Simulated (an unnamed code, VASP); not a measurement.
# GaN: VASP beside the unnamed code

One calculation is typed for both programs; each brings its own data sets. How far apart do they land? The cell is generated by rule, not measured, and may not be a known phase. The structure shown is the end of the unnamed-code relaxation below.

Method: plane waves, with VASP 6.6.1 beside it; r2SCAN, in the unnamed code.

## 1. The starting structure

It takes space group I-4m2 (No. 119, tetragonal). Conventional cell: a = 3.164 Å, b = 3.164 Å, c = 4.522 Å, α = 90.00°, β = 90.00°, γ = 90.00°. Ga has 4 N at 1.94 Å nearest. N has 4 Ga at 1.94 Å nearest. Farther neighbours and most contacts between anions are not listed.

## 2. The unnamed code: relaxation, r2SCAN

The unnamed code runs on its default PAW (the set named soft_2) files.

This run makes the geometry at which the two programs are then compared.

File input.yaml:

```yaml
crystal:
  lattice:
    - [3.164, 0.0, 0.0]
    - [0.0, 3.164, 0.0]
    - [0.0, 0.0, 4.6027998021]
  atoms:
    - { symbol: Ga, position: [0.0, 0.0, 0.0] }
    - { symbol: "N", position: [0.5, 0.0, 0.25] }
    - { symbol: Ga, position: [0.5, 0.5, 0.5] }
    - { symbol: "N", position: [0.0, 0.5, 0.75] }
kpoints:
  mp_grid: { grid: [8, 8, 6] }
scf:
  occupations: { method: fixed }
  max_iter: 120
hamiltonian:
  xc: r2scan
output: {}
relax:
  f_tol: 0.01
  max_steps: 40
  cell: { fix: [a, b, angles] }
```

Run with:

```sh
$ dft run input.yaml --threads 4 --pin off --max-ram 16384MiB --backend cpu --events-out ev --progress --plain --runs-dir out
```

Numbers of over 12 decimals in the logs are rounded to 6 here.

What it wrote:

```text
Engine: dft, aarch64-unknown-linux-gnu
Pseudopotentials: kind: paw
Pseudopotential: Ga, paw, valence charge 13, recommended cutoff 500 eV (meta_gga), Ga.paw
Pseudopotential: N, paw, valence charge 5, recommended cutoff 500 eV (meta_gga), N.paw
Functional definition: r2SCAN
  parameter k0 = 0.174
  parameter k1 = 0.065
  parameter a1 = 4.9479
  exchange = r2scan_x(k0 = k0, k1 = k1, a1 = a1)
  correlation = r2scan_c
Crystal: 4 atoms, lattice volume = 46.078 Å³
Basis set: ecut = 500 eV, 1181 PW (Γ), exchange–correlation on 96×96×144 points (64 copies of the dense FFT grid, shifted against one another)
Bands: 22, of which v1, the nominal top of the filled ones, is band 18 counted from 1 (17 counted from 0)
Symmetry: 16 space group operations
Space group: I-4m2 (ITA 119), of the structure as read, at distance tolerance 3.6e-5 Å
k-points: 60 of 384 (time reversal used)
Non-local potential: Ga, projectors of the file, l = 0: 2, l = 1: 2, l = 2: 3, l = 3: 1
Non-local potential: N, projectors of the file, l = 0: 2, l = 1: 2, l = 2: 1
PAW form: soft (Blöchl's): semilocal exchange-correlation on the pseudo side does not see the compensation charge
PAW frozen core: Ga, regenerated for the run's functional (the file was generated under x = pbe(κ = 0.804, μ = 0.219515), c = pbe(β = 0.066725))
PAW frozen core: N, regenerated for the run's functional (the file was generated under x = pbe(κ = 0.804, μ = 0.219515), c = pbe(β = 0.066725))
PAW one-centre angular grid: Ga, 590 points (default); XC on 160 Gauss nodes
PAW one-centre angular grid: N, 302 points (default); XC on 160 Gauss nodes
Initial density: superposition of atomic densities (neutral atoms: chi_scale 0, normalization atom), corrected by the library's trained network
Initial wavefunctions: pseudopotential atomic-orbital guess
Functional: x = r2scan, c = r2scan; τ floored in thin density (d = 2e-4 eV/Å³)
SCF iter   1: F=—  HF=-8352.669902 eV  |F-HF|=—  |Δ(HF+E_count)|=         —  Δρ=1.23e-2  dr2=2.66e-2  dr2_τ=1.83e-1  ethr=1.77e-3  ⟨swp⟩=4.5  Hψ=4676  notcnv=0  defer=69
preconditioner: auto → none  [insulator: Δε(μ)=2.001 eV  Ē_g=17.497 eV  n_scr=14 (ndim 8)  ℏωp=32.8 eV  f_vac=0.001  ε∞_Penn≈4.5]
SCF iter   2: F=—  HF=-8352.730645 eV  |F-HF|=—  |Δ(HF+E_count)|=   6.07e-2  Δρ=4.54e-3  dr2=5.96e-3  dr2_τ=2.16e-4  ethr=7.38e-5  ⟨swp⟩=2.9  Hψ=3097  notcnv=0  defer=120
SCF iter   3: F=—  HF=-8352.730778 eV  |F-HF|=—  |Δ(HF+E_count)|=   1.34e-4  Δρ=3.16e-3  dr2=1.50e-3  dr2_τ=1.26e-4  ethr=1.66e-5  ⟨swp⟩=2.0  Hψ=2404  notcnv=0  defer=120
SCF iter   4: F=—  HF=-8352.730975 eV  |F-HF|=—  |Δ(HF+E_count)|=   1.97e-4  Δρ=7.57e-4  dr2=2.05e-4  dr2_τ=6.36e-5  ethr=4.16e-6  ⟨swp⟩=3.0  Hψ=2520  notcnv=0  defer=120
SCF iter   5: F=—  HF=-8352.730954 eV  |F-HF|=—  |Δ(HF+E_count)|=   2.09e-5  Δρ=1.45e-4  dr2=9.42e-6  dr2_τ=5.25e-7  ethr=5.71e-7  ⟨swp⟩=2.0  Hψ=2215  notcnv=0  defer=101
SCF iter   6: F=—  HF=-8352.730950 eV  |F-HF|=—  |Δ(HF+E_count)|=   4.69e-6  Δρ=9.79e-5  dr2=4.29e-6  dr2_τ=2.41e-7  ethr=2.62e-8  ⟨swp⟩=2.0  Hψ=2384  notcnv=0
SCF iter   7: F=—  HF=-8352.730949 eV  |F-HF|=—  |Δ(HF+E_count)|=   5.80e-7  Δρ=4.75e-5  dr2=1.02e-6  dr2_τ=1.10e-8  ethr=1.19e-8  ⟨swp⟩=1.5  Hψ=1440  notcnv=0
SCF iter   8: F=-8352.730949 eV  HF=-8352.730949 eV  |F-HF|=2.89e-8  |Δ(HF+E_count)|=   1.86e-7  Δρ=9.75e-6  dr2=4.52e-8  dr2_τ=3.69e-10  ethr=2.78e-10  ⟨swp⟩=3.0  Hψ=5273  notcnv=0
SCF 1 converged in 8 iterations: F = -8352.730949 eV  dr2 = 4.52e-8
  greatest PAW one-centre occupation: 0.995 electrons in one spin orbital (limit 2), on the Ga atom at site 2 (counted from 0), in its partial waves of l = 2
relax step   1: F+E_penalty+E_count = -8352.73094876 eV  Δ(F+E_penalty+E_count) = +0.000e0 eV  max|allowed force component| = 2.776e-17 eV/Å  Δτ_max = 0.0000 Å  P = -2.479 GPa  Ω = 46.078 Å³  fix = [a, b, alpha, beta, gamma]  reactions: a -1.142, b -1.142 GPa  (8 SCF iters, dr2 threshold 1.00e-7 eV, accepted)
[...]
relax step   2: F+E_penalty+E_count = -8352.74289951 eV  Δ(F+E_penalty+E_count) = -1.195e-2 eV  max|allowed force component| = 1.180e-16 eV/Å  Δτ_max = 0.0000 Å  P = -0.166 GPa  Ω = 45.533 Å³  energy of the carried Pulay correction = +3.341e-4 eV  fix = [a, b, alpha, beta, gamma]  reactions: a +0.581, b +0.581 GPa  (5 SCF iters, dr2 threshold 4.00e-7 eV, accepted)
[...]
relax step   3: F+E_penalty+E_count = -8352.74438944 eV  Δ(F+E_penalty+E_count) = -1.490e-3 eV  max|allowed force component| = 1.353e-16 eV/Å  Δτ_max = 0.0000 Å  P = +0.976 GPa  Ω = 45.274 Å³  energy of the carried Pulay correction = +4.941e-4 eV  fix = [a, b, alpha, beta, gamma]  reactions: a +1.454, b +1.454 GPa  (5 SCF iters, dr2 threshold 4.00e-7 eV, accepted)
[...]
relax step   4: F+E_penalty+E_count = -8352.74391492 eV  Δ(F+E_penalty+E_count) = +4.745e-4 eV  max|allowed force component| = 1.579e-16 eV/Å  Δτ_max = 0.0000 Å  P = +0.972 GPa  Ω = 45.274 Å³  fix = [a, b, alpha, beta, gamma]  reactions: a +1.452, b +1.452 GPa  stress off target by 1.03e-2 GPa on what of the cell is left free  SCF on the basis re-selected at this cell (its energy is not comparable with the rows above)  (5 SCF iters)
basis re-selected at this cell: Δ(F+E_penalty+E_count) = +4.745e-4 eV, ΔP = -0.005 GPa vs the last step (what re-selecting the basis moved, of the pressure what is left beyond the Pulay correction that the steps carried, after the strain that the cell walked since its last selection, with what the two solves' SCF thresholds leave and, on support functions, any second-order correction that the steps lacked; it is no m [...]
SCF converged after 5 iterations
Free energy (F): -8352.743915 eV
Harris-Foulkes:  -8352.743915 eV  (|F-HF|=2.18e-11)
Internal energy: -8352.743915 eV  (E = F + TS)
E sigma→0 (E₀):  -8352.743915 eV
Fermi energy:    9.559373 eV
--- Per-component energies (eV) ---
  E_band       = -27.637369
  E_kinetic    = 494.588196
  E_local      = -3889.134795  (includes V_loc(G=0)·N_el)
  E_nonlocal   = 952.774402
  E_hartree    = 1795.084640
  E_xc         = -243.710036
  E_vxc        = -287.508785  (∫ρ·V_xc dr)
  E_paw        = -4274.396996  (= ΣΔE_a)
  E_vpaw       = -904.235904  (= ΣTr[D̂ρ^β])
  E_aug_tail   = -0.000038  (compensation charges beyond the density's cutoff)
  E_vtau       = 15.710317  (kinetic-family band-sum trace: ∫τ·v_τ [+ j·A + Jᵃ·Aᵃ] dr)
  E_ewald      = -3186.584019
  E_core_change = -1.365269  (= ΣΔE_core)
  E_smearing   = -0.000000  (= −TS)
  E_closure    = -0.000000  (closes the sum)
  Σ components = -8352.743915   (vs F -8352.743915, Δ=0.00e0)
--- Forces (eV/Å), atoms counted from 1 ---
  atom   1  Ga     0.00000000    -0.00000000    -0.00000000
  atom   2  N     -0.00000000     0.00000000     0.00000000
  atom   3  Ga     0.00000000    -0.00000000    -0.00000000
  atom   4  N     -0.00000000     0.00000000     0.00000000
  max |Σ_I F_I| component: 3.47e-17 eV/Å
--- Stress (GPa, compression-positive) ---
        1.452127       0.000000      -0.000000
        0.000000       1.452127      -0.000000
       -0.000000       0.000000       0.010334
  P = ⅓ Tr σ = 0.9715 GPa (9.715 kbar)
--- Relaxed structure (3 steps of the walk, 3 accepted, 1 SCFs on fresh bases) ---
  F+E_penalty+E_count = -8352.74391492 eV   max|allowed force component| = 1.579e-16 eV/Å   (the final SCF, on the basis selected at the relaxed cell)
  cell:  # Å, volume = 45.2741 Å³
    - [3.164, 0.0, 0]
    - [0.0, 3.164, 0]
    - [0, 0, 4.522483]
  atoms:
    - { symbol: Ga, position: [0, 0, 0] }
    - { symbol: N, position: [0.500000, 0, 0.250000] }
    - { symbol: Ga, position: [0.500000, 0.500000, 0.500000] }
    - { symbol: N, position: [0, 0.500000, 0.75] }
```

Elapsed: 10 s, on 4 threads of Arm Neoverse V2, shared host; peak memory 0.48 GiB.

In the SCF lines HF is the Harris–Foulkes energy and dr2 the Hartree energy of the density residual, in eV; the loop may stop once dr2 is under the threshold and the program's other checks hold. Hψ counts applications of the Hamiltonian.

## 3. VASP: single point, r2SCAN

The same cell, functional and mesh now go to VASP, with its own data sets.

Lines of VASP's logs that name or quote its potential files are left out.

File INCAR:

```
SYSTEM = GaN
PREC = Accurate
ENCUT = 660
EDIFF = 1E-06
NELM = 120
ISMEAR = 0
SIGMA = 0.01
LREAL = .FALSE.
ALGO = Normal
METAGGA = R2SCAN
LASPH = .TRUE.
NBANDS = 24
LORBIT = 11
LWAVE = .FALSE.
LCHARG = .FALSE.
ISIF = 2
GGA_COMPAT = .FALSE.
EFERMI = MIDGAP
LMIXTAU = .TRUE.
KPAR = 2
```

File POSCAR:

```
GaN
1.0
    3.1640000000      0.0000000000      0.0000000000
    0.0000000000      3.1640000000      0.0000000000
    0.0000000000      0.0000000000      4.5224831955
Ga N
2 2
Direct
    0.0000000000      0.0000000000      0.0000000000
    0.5000000000      0.5000000000      0.5000000000
    0.5000000000      0.0000000000      0.2500000000
    0.0000000000      0.5000000000      0.7500000000
```

File KPOINTS:

```
Automatic mesh
0
Gamma
8 8 6
0 0 0
```

Potentials, in the order of the species: Ga_d and N (PBE family, release 64).

Run with:

```sh
$ mpirun -np 2 vasp_std
```

What it wrote:

```text
[banner, memory and clock lines left out]
running    2 mpi-ranks, on    1 nodes
 distrk:  each k-point on    1 cores,    2 groups
 distr:  one band on    1 cores,    1 groups

 POSCAR found type information on POSCAR GaN
 POSCAR found :  2 types and       4 ions
|                                                                             |
|               ----> ADVICE to this user running VASP <----                  |
|                                                                             |
|     You enforced a specific xc type in the INCAR file but a different       |
|     [... a line on the potential file left out ...]
|     I HOPE YOU KNOW WHAT YOU ARE DOING!                                     |
|                                                                             |

 LDA part: xc-table for (None), standard interpolation
 POSCAR, INCAR and KPOINTS ok, starting setup
 FFT: planning ... GRIDC
 FFT: planning ... GRID_SOFT
 FFT: planning ... GRID
 WAVECAR not read
 entering main loop
       N       E                     dE             d eps       ncg     rms          rms(c)
DAV:   1     0.263911352827E+03    0.26391E+03   -0.21925E+04  3312   0.328E+03
DAV:   2    -0.188074775624E+02   -0.28272E+03   -0.27116E+03  3200   0.566E+02
DAV:   3    -0.524982036684E+02   -0.33691E+02   -0.33370E+02  3416   0.158E+02
DAV:   4    -0.536274569771E+02   -0.11293E+01   -0.11270E+01  3816   0.318E+01
DAV:   5    -0.536451539884E+02   -0.17697E-01   -0.17692E-01  3464   0.347E+00    0.102E+01
DAV:   6    -0.443955992003E+02    0.92496E+01   -0.98706E+00  4832   0.559E+01    0.322E+00
DAV:   7    -0.432979078933E+02    0.10977E+01   -0.18144E+00  2976   0.120E+01    0.235E+00
DAV:   8    -0.459068735593E+02   -0.26090E+01   -0.13382E+00  3920   0.131E+01    0.204E+00
DAV:   9    -0.435169484656E+02    0.23899E+01   -0.99535E-01  3056   0.101E+01    0.192E-01
DAV:  10    -0.437854208854E+02   -0.26847E+00   -0.14597E-01  2984   0.423E+00    0.260E-01
DAV:  11    -0.437888085033E+02   -0.33876E-02   -0.96979E-03  3688   0.893E-01    0.286E-01
DAV:  12    -0.437879438211E+02    0.86468E-03   -0.27933E-04  4040   0.180E-01    0.280E-01
DAV:  13    -0.437887841421E+02   -0.84032E-03   -0.40427E-03  3712   0.187E+00    0.268E-01
DAV:  14    -0.437914831637E+02   -0.26990E-02   -0.43144E-03  4248   0.855E-01    0.384E-01
DAV:  15    -0.437913677523E+02    0.11541E-03   -0.10854E-03  4304   0.723E-01    0.300E-01
DAV:  16    -0.437909982861E+02    0.36947E-03   -0.50489E-04  4168   0.644E-01    0.162E-01
DAV:  17    -0.437910746469E+02   -0.76361E-04   -0.54670E-04  4024   0.613E-01    0.163E-02
DAV:  18    -0.437911115883E+02   -0.36941E-04   -0.13383E-04  3152   0.106E-01    0.533E-03
DAV:  19    -0.437911120435E+02   -0.45516E-06   -0.41907E-06  3552   0.438E-02
   1 F= -.43791112E+02 E0= -.43791112E+02  d E =0.000000E+00
```

From OUTCAR (step 3):

```text
ion  position               nearest neighbor table
   1  0.000  0.000  0.000-   3 1.94   4 1.94   4 1.94   3 1.94
   2  0.500  0.500  0.500-   3 1.94   4 1.94   3 1.94   4 1.94
   3  0.500  0.000  0.250-   1 1.94   2 1.94   2 1.94   1 1.94
   4  0.000  0.500  0.750-   1 1.94   2 1.94   1 1.94   2 1.94

  LATTYP: Found a simple tetragonal cell.
 ALAT       =     3.1640000000
 C/A-ratio  =     1.4293562565

 Subroutine GETGRP returns: Found  8 space group operations
 (whereof  8 operations were pure point group operations)

The static configuration has the point symmetry D_2d.

 Found     60 irreducible k-points:

   k-points           NKPTS =     60   k-points in BZ     NKDIM =     60   number of bands    NBANDS=     24

   dimension x,y,z NGX =    28 NGY =   28 NGZ =   40
   dimension x,y,z NGXF=    56 NGYF=   56 NGZF=   80

   ENCUT  =  660.0 eV  48.51 Ry    6.96 a.u.   6.63  6.63  9.47*2*pi/ulx,y,z

   NELECT =      36.0000    total number of electrons

 k-points in reciprocal lattice and weights: Automatic mesh
   0.00000000  0.00000000  0.00000000       0.003
   0.12500000  0.00000000  0.00000000       0.010
   0.25000000  0.00000000  0.00000000       0.010
   0.37500000  0.00000000  0.00000000       0.010
   0.50000000  0.00000000  0.00000000       0.005
   0.12500000  0.12500000  0.00000000       0.010
   0.25000000  0.12500000  0.00000000       0.021
   0.37500000  0.12500000  0.00000000       0.021
   0.50000000  0.12500000  0.00000000       0.010
[...]
0.50000000  0.37500000  0.50000000       0.010
   0.50000000  0.50000000  0.50000000       0.003

 average (electrostatic) potential at core
       1 -68.1893       2 -68.1893       3 -64.8662       4 -64.8662

 E-fermi :   6.2418

 k-point     1 :       0.0000    0.0000    0.0000
  band No.  band energies     occupation
    ...
     14       2.3706      2.00000
     15       2.3706      2.00000
     16       5.1033      2.00000
     17       5.1543      2.00000
     18       5.1543      2.00000
     19       7.3292      0.00000
     20       8.9564      0.00000
     21      12.5653      0.00000
     22      16.2032      0.00000
     23      16.2032      0.00000
    ...

 k-point     2 :       0.1250    0.0000    0.0000
  band No.  band energies     occupation
    ...
     14       1.7044      2.00000
     15       2.5170      2.00000
     16       4.0892      2.00000
     17       4.8331      2.00000
     18       5.1090      2.00000
     19       8.2265      0.00000
     20       9.5723      0.00000
     21      13.0380      0.00000
     22      15.6401      0.00000
     23      16.3632      0.00000
    ...

 k-point     3 :       0.2500    0.0000    0.0000
  band No.  band energies     occupation
    ...
     14       0.7294      2.00000
     15       2.3904      2.00000
     16       2.9242      2.00000
     17       4.0484      2.00000
     18       4.9477      2.00000
     19       9.5819      0.00000
     20      10.6913      0.00000
     21      13.8169      0.00000
     22      14.8347      0.00000
     23      16.3957      0.00000
    ...

  Total        0.8008194      0.8008194      0.4080845      0.0000000      0.0000000      0.0000000
  in kB       28.3397018     28.3397018     14.4414475      0.0000000      0.0000000      0.0000000
  external PRESSURE =      23.7069504 kB  Pullay stress =       0.0000000 kB

  energy-cutoff  :      660.00
  volume of cell :       45.27
      direct lattice vectors                 reciprocal lattice vectors
     3.164000000  0.000000000  0.000000000     0.316055626  0.000000000  0.000000000
     0.000000000  3.164000000  0.000000000     0.000000000  0.316055626  0.000000000
     0.000000000  0.000000000  4.522483196     0.000000000  0.000000000  0.221117461

 POSITION                                       TOTAL-FORCE (eV/Angst)
 -----------------------------------------------------------------------------------
      0.00000      0.00000      0.00000         0.000000     -0.000000     -0.000000
      1.58200      1.58200      2.26124        -0.000000     -0.000000      0.000000
      1.58200      0.00000      1.13062         0.000000      0.000000     -0.000000
      0.00000      1.58200      3.39186         0.000000      0.000000     -0.000000
 -----------------------------------------------------------------------------------
    total drift:                                0.000000      0.000000      0.000000

  FREE ENERGIE OF THE ION-ELECTRON SYSTEM (eV)
  ---------------------------------------------------
  free  energy   TOTEN  =       -43.7911120435 eV

  energy  without entropy=      -43.7911120435  energy(sigma->0) =      -43.79111204

 total charge
# of ion       s       p       d       tot
------------------------------------------
    1        0.759   0.891  10.196  11.847
    2        0.759   0.891  10.196  11.847
    3        1.229   2.545   0.000   3.774
    4        1.229   2.545   0.000   3.774
--------------------------------------------------
tot          3.976   6.872  20.393  31.241

[... 3 further parts left out ...]
```

The run ends at a pressure of 2.37 GPa.

## 4. Differences

Known differences besides the potentials themselves: VASP keeps PBE cores, the unnamed code makes them for the functional; fixed occupations in the unnamed code, narrow Gaussian smearing in VASP; the cutoff is 500 eV in the unnamed code and 660 eV in VASP; the unnamed code's pressure holds a Pulay correction, VASP's none. Total energies have different zeros and are not compared.

Both answers:

| quantity | unnamed code | VASP | difference |
| --- | --- | --- | --- |
| pressure (GPa) | 0.97 | 2.37 | -1.40 |
| gap on the k mesh (eV) | 2.184 | 2.175 | +0.009 |

A gap on the mesh is an upper bound, since the band edges may lie between its points.

## 5. Summary of results

```yaml
difference_in_pressure_single_point_r2scan: -1.4 GPa
```

**Reading.** The difference in pressure is -1.4 GPa (single point, r2SCAN), beyond the 1 GPa picked in this series as the mark of a large difference. What causes the difference of the single point, r2SCAN pair stays open here. Such differences can come from data sets, numerical settings and the points named under the comparisons, not from the functional's error against experiment.

[Lines on the potential files, build, host, timing and source positions are cut from VASP's logs without a mark.]

[Logs are printed without paths, hosts, clocks, repeated set-up lines and the standing remarks that a program may print on its own settings, such as how far it seeks lower states.]

[Hosts, paths, dates, database ids (printed as entryN), source tags and the programs' standing remarks are cut or masked in the printed files.]

[VASP runs that did not converge can be left out without a line of their own.]
